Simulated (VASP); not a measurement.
OSZICAR of a VASP run on HgTe:

OSZICAR:
```
       N       E                     dE             d eps       ncg     rms          rms(c)
DAV:   1    -0.286305682246E+02   -0.28631E+02   -0.45992E-06   884   0.839E-03    0.299E-03
DAV:   2    -0.286305681953E+02    0.29269E-07   -0.43721E-07   612   0.461E-03    0.135E-03
DAV:   3    -0.286305681996E+02   -0.42874E-08   -0.92316E-08   588   0.109E-03    0.931E-04
DAV:   4    -0.286305682087E+02   -0.90840E-08   -0.31332E-08   588   0.611E-04
   1 F= -.28630568E+02 E0= -.28629434E+02  d E =-.226887E-02
```

**Question.** Which electronic solver shows in the log?

**Answer.** It is blocked Davidson (ALGO = Normal, or the opening steps of other solvers). The INCAR had ALGO = Normal.

**Question.** Can the final energy be trusted as converged?

**Answer.** The run converged. It stopped with EDIFF = 1E-6, NELM = 100 (PBE GGA, plane waves, VASP's PBE PAW potentials (set 64)). That holds for the electronic loop at fixed atoms: this is a static run, and forces of up to 0.07 eV/Å remain, so the energy is not that of a fully relaxed slab.

The cell is a thin slab with vacuum, built from HgTe (zinc blende): (110) face.
